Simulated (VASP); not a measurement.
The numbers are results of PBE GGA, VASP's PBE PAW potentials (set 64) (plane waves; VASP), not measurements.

Input for VASP

### INCAR
```
! general
SYSTEM   =  C in layer 2 of a Ge(100) film
PREC     =  Normal
ENCUT    =  450   ! plane-wave cut-off (eV)
LREAL    =  Auto   ! projection in real space or not
LASPH    =  T   ! aspherical one-centre terms
SYMPREC  =  1E-4

! electronic loop
EDIFF    =  1E-6
NELM     =  100
NELMIN   =  4
ALGO     =  Normal   ! blocked Davidson
LMAXMIX  =  4   ! l cut-off of mixed one-centre charges

! smearing
ISMEAR   =  0
SIGMA    =  0.05

! functional
GGA      =  PE   ! PBE

! output
LWAVE    =  F
LCHARG   =  F
LORBIT   =  11   ! lm-projected
LVHAR    =  T

! other
LDIPOL   =  T
IDIPOL   =  3
DIPOL    =  0.5 0.5 0.5
```

**POSCAR**
```
C in layer 2 of a Ge(100) film
1
    8.1458700000     0.0000000000     0.0000000000
    0.0000000000     8.1458700000     0.0000000000
    0.0000000000     0.0000000000    31.3220000000
Ge C H
43 1 16
Direct
  0.9999181795   0.9999892447   0.2706252992
  0.2499852438   0.0000139882   0.3158492697
  0.2499621972   0.2505485219   0.3616597654
  0.9991374794   0.2496464683   0.4075472725
  0.0005566317   0.0000135986   0.4537500396
  0.2499520552   0.0000001468   0.5001997266
  0.2500716042   0.2513574771   0.5462661070
  0.0074070295   0.2420953186   0.5950511788
  0.0345259186   0.0000408537   0.6452409853
  0.2506054838   0.2238367285   0.7221394818
  0.9998454603   0.4999876779   0.2705632932
  0.2499885163   0.4999812105   0.3156383968
  0.2499980897   0.7494074037   0.3616609098
  0.9991376161   0.7503064724   0.4075507720
  0.0000327098   0.4999906330   0.4539398607
  0.2499667598   0.4999729391   0.4997435661
  0.2500451890   0.7486789559   0.5462662086
  0.0073122405   0.7582836130   0.5951050057
  0.0006619107   0.5002415197   0.6380504423
  0.2501710739   0.5003297744   0.6843503098
  0.2506364917   0.7766986853   0.7221561088
  0.5001545023   0.9999893568   0.2705947526
  0.7499802151   0.9999928741   0.3157348029
  0.7499886571   0.2501265249   0.3614345898
  0.5008312457   0.2496008881   0.4075392518
  0.4993572852   0.9999879221   0.4537613775
  0.7500121023   0.9999459227   0.4994350475
  0.7498737172   0.2420051815   0.5487303960
  0.4927865855   0.2420350052   0.5950783834
  0.4664462548   0.0001122385   0.6450933043
  0.7506223533   0.0000664227   0.6845781758
  0.7500758194   0.2507399799   0.7299965220
  0.5001155103   0.4999876890   0.2705634059
  0.7499778319   0.4999817295   0.3156733972
  0.7499868402   0.7498233109   0.3614333660
  0.5008320148   0.7503146728   0.4075449194
  0.4999025502   0.4999915398   0.4539407641
  0.7499610693   0.5001759434   0.5018888687
  0.7499615494   0.7580110920   0.5487476177
  0.4927501773   0.7584431220   0.5950938213
  0.4994565143   0.5001212830   0.6379798688
  0.7499745398   0.4999848230   0.6841333298
  0.7500169725   0.7493338935   0.7299990971
  0.2498568329   0.9999909477   0.6874231722
  0.0000508308   0.1507928427   0.2401497903
  0.0000516586   0.8491837383   0.2401490832
  0.3957080322   0.2297844784   0.7549058681
  0.1045248789   0.2290978126   0.7547523942
  0.0000030155   0.6507871071   0.2401383375
  0.0000040554   0.3491949515   0.2401390860
  0.3955619699   0.7703913692   0.7549089364
  0.1047231070   0.7710678398   0.7547516921
  0.4999199013   0.1507888848   0.2401515347
  0.4999179269   0.8491873226   0.2401508578
  0.9019736563   0.2524844517   0.7602755621
  0.5982312809   0.2524010054   0.7602607517
  0.4999682218   0.6507857106   0.2401389553
  0.4999671443   0.3491963506   0.2401397116
  0.9019956094   0.7475222048   0.7602664461
  0.5982426893   0.7476053350   0.7602457615
```

### KPOINTS
```
kpoints
0
gamma
3 3 1
```

POTCAR, in this order: Ge C H (PBE.64 set). Program: vasp_std. Read from the step before: WAVECAR.

Output of the run:

**OSZICAR**
```
       N       E                     dE             d eps       ncg     rms          rms(c)
DAV:   1    -0.248656443202E+03   -0.24866E+03   -0.75912E-07  1044   0.456E-03    0.726E-04
DAV:   2    -0.248656443102E+03    0.10047E-06   -0.52365E-07  1116   0.713E-03    0.632E-04
DAV:   3    -0.248656443012E+03    0.89976E-07   -0.87353E-08   892   0.284E-03    0.125E-04
DAV:   4    -0.248656443022E+03   -0.10278E-07   -0.68731E-08   740   0.463E-04
   1 F= -.24865644E+03 E0= -.24865372E+03  d E =-.544093E-02
```

**OUTCAR**
```
------------------------ aborting loop because EDIFF is reached ----------------------------------------
  FORCE on cell =-STRESS in cart. coord.  units (eV):
  Direction    XX          YY          ZZ          XY          YZ          ZX
  --------------------------------------------------------------------------------------
  Total        0.0990899      0.8120355    -10.0719780      0.0017563      0.0133641     -0.0249668
  in kB        0.0763863      0.6259810     -7.7642752      0.0013539      0.0103021     -0.0192464
  external PRESSURE =      -2.3539693 kB  Pullay stress =       0.0000000 kB
  volume of cell :     2078.38
      direct lattice vectors                 reciprocal lattice vectors
     8.145870000  0.000000000  0.000000000     0.122761596  0.000000000  0.000000000
     0.000000000  8.145870000  0.000000000     0.000000000  0.122761596  0.000000000
     0.000000000  0.000000000 31.322000000     0.000000000  0.000000000  0.031926441
 POSITION                                       TOTAL-FORCE (eV/Angst)
 -----------------------------------------------------------------------------------
      8.14520      8.14578      8.47653         0.010893     -0.000391     -0.067349
      2.03635      0.00011      9.89303         0.006253     -0.002405     -0.051340
      2.03616      2.04094     11.32791        -0.000481      0.011597      0.038562
      8.13884      2.03359     12.76520         0.014777      0.022892      0.029155
      0.00453      0.00011     14.21236        -0.000512     -0.001014     -0.003898
      2.03608      0.00000     15.66726        -0.000816      0.000949      0.059031
      2.03705      2.04753     17.11015        -0.001390     -0.081367      0.069359
      0.06034      1.97208     18.63819        -0.106278      0.147755     -0.104595
      0.28124      0.00033     20.21024         0.047279      0.014198      0.262985
      2.04140      1.82334     22.61885        -0.039099     -0.526393      0.527050
      8.14461      4.07283      8.47458         0.005170      0.000029     -0.060529
      2.03637      4.07278      9.88643        -0.001082      0.005217     -0.046682
      2.03645      6.10458     11.32794        -0.001781     -0.009912      0.037891
      8.13885      6.11190     12.76531         0.014739     -0.017139      0.029378
      0.00027      4.07286     14.21830        -0.127583      0.000197      0.069376
      2.03620      4.07271     15.65297         0.001818      0.001917      0.044529
      2.03684      6.09864     17.11015        -0.004524      0.079583      0.078279
      0.05956      6.17688     18.63988        -0.106473     -0.159197     -0.133138
      0.00539      4.07490     19.98502         0.036697     -0.014141      0.041689
      2.03786      4.07562     21.43522         0.007658      0.000438     -0.569921
      2.04165      6.32689     22.61937        -0.043379      0.479719      0.499282
      4.07419      8.14578      8.47557        -0.017200     -0.000126     -0.044469
      6.10924      8.14581      9.88945         0.001883     -0.001339     -0.061020
      6.10931      2.03750     11.32085        -0.001152      0.005763      0.007546
      4.07971      2.03322     12.76494        -0.016544      0.031556      0.025856
      4.06770      8.14577     14.21271        -0.000827     -0.002340     -0.003470
      6.10950      8.14543     15.64330        -0.002604      0.009144      0.175128
      6.10837      1.97134     17.18733         0.013461      0.011097      0.124434
      4.01418      1.97159     18.63905         0.100306      0.153069     -0.129073
      3.79961      0.00091     20.20561        -0.104972      0.002759      0.360151
      6.11447      0.00054     21.44236         0.000948      0.000463      0.180803
      6.11002      2.04250     22.86495         0.014979      0.025267      0.053252
      4.07388      4.07283      8.47459        -0.006815     -0.000124     -0.060280
      6.10922      4.07279      9.88752        -0.000064     -0.000906     -0.067827
      6.10930      6.10796     11.32082        -0.001135     -0.005632      0.008418
      4.07971      6.11197     12.76512        -0.014385     -0.017676      0.031462
      4.07214      4.07287     14.21833         0.124658     -0.000852      0.062270
      6.10909      4.07437     15.72016        -0.000432     -0.003848      0.274733
      6.10909      6.17466     17.18787         0.002039     -0.006958      0.133188
      4.01388      6.17818     18.63953         0.109011     -0.175461     -0.140493
      4.06851      4.07392     19.98281        -0.045127      0.014942      0.048809
      6.10920      4.07281     21.42842         0.000788      0.006093      0.075575
      6.10954      6.10398     22.86503         0.025392     -0.025147      0.045483
      2.03530      8.14580     21.53147         0.059264      0.017603     -0.967561
      0.00041      1.22834      7.52197         0.001159     -0.049742      0.058157
      0.00042      6.91734      7.52195         0.001327      0.050596      0.058476
      3.22339      1.87179     23.64516         0.023142     -0.203786     -0.279249
      0.85145      1.86620     23.64035         0.008323     -0.192248     -0.297386
      0.00002      5.30123      7.52161        -0.001296     -0.040384      0.046342
      0.00003      2.84450      7.52164        -0.001331      0.040269      0.045679
      3.22220      6.27551     23.64526         0.038773      0.207094     -0.269391
      0.85306      6.28102     23.64033        -0.008526      0.195322     -0.287587
      4.07228      1.22831      7.52203         0.000027     -0.043251      0.051782
      4.07227      6.91737      7.52201        -0.000206      0.044141      0.052234
      7.34736      2.05671     23.81335        -0.074377      0.044313     -0.042241
      4.87311      2.05603     23.81289         0.071626      0.041546     -0.036832
      4.07268      5.30122      7.52163         0.001384     -0.040564      0.046143
      4.07267      2.84451      7.52166         0.001481      0.040457      0.045445
      7.34754      6.08922     23.81307        -0.078752     -0.043168     -0.044281
      4.87321      6.08990     23.81242         0.063888     -0.040471     -0.029318
 -----------------------------------------------------------------------------------
    total drift:                               -0.001804     -0.017047     -0.334053
  FREE ENERGIE OF THE ION-ELECTRON SYSTEM (eV)
  ---------------------------------------------------
  free  energy   TOTEN  =      -248.6564430220 eV

  energy  without entropy=     -248.6510020960  energy(sigma->0) =     -248.65372256

 total charge

# of ion       s       p       d       tot
------------------------------------------
    1        1.102   1.361   0.080   2.543
    2        1.121   1.234   0.053   2.408
    3        1.128   1.213   0.055   2.395
    4        1.131   1.209   0.054   2.394
    5        1.132   1.208   0.054   2.395
    6        1.133   1.203   0.054   2.390
    7        1.133   1.206   0.054   2.393
    8        1.136   1.186   0.051   2.373
    9        1.129   1.108   0.062   2.299
   10        1.087   1.302   0.095   2.484
   11        1.102   1.362   0.080   2.545
   12        1.121   1.238   0.053   2.412
   13        1.128   1.212   0.055   2.395
   14        1.131   1.208   0.054   2.394
   15        1.134   1.196   0.053   2.383
   16        1.133   1.210   0.055   2.398
   17        1.133   1.205   0.054   2.392
   18        1.135   1.187   0.051   2.374
   19        1.128   1.214   0.055   2.397
   20        1.127   1.198   0.049   2.373
   21        1.087   1.304   0.095   2.486
   22        1.102   1.361   0.080   2.543
   23        1.121   1.238   0.054   2.413
   24        1.127   1.218   0.055   2.401
...
```
(Selected blocks of OUTCAR.)

This is a single-point run: the electronic loop converged, but the atoms were held fixed in a geometry that is not relaxed, with forces up to 0.97 eV/Å near the carbon atom.  At this cut-off the stress carries a Pulay error, which pulls relaxed volumes low.

The cell is a thin slab with vacuum, built from Ge (diamond).
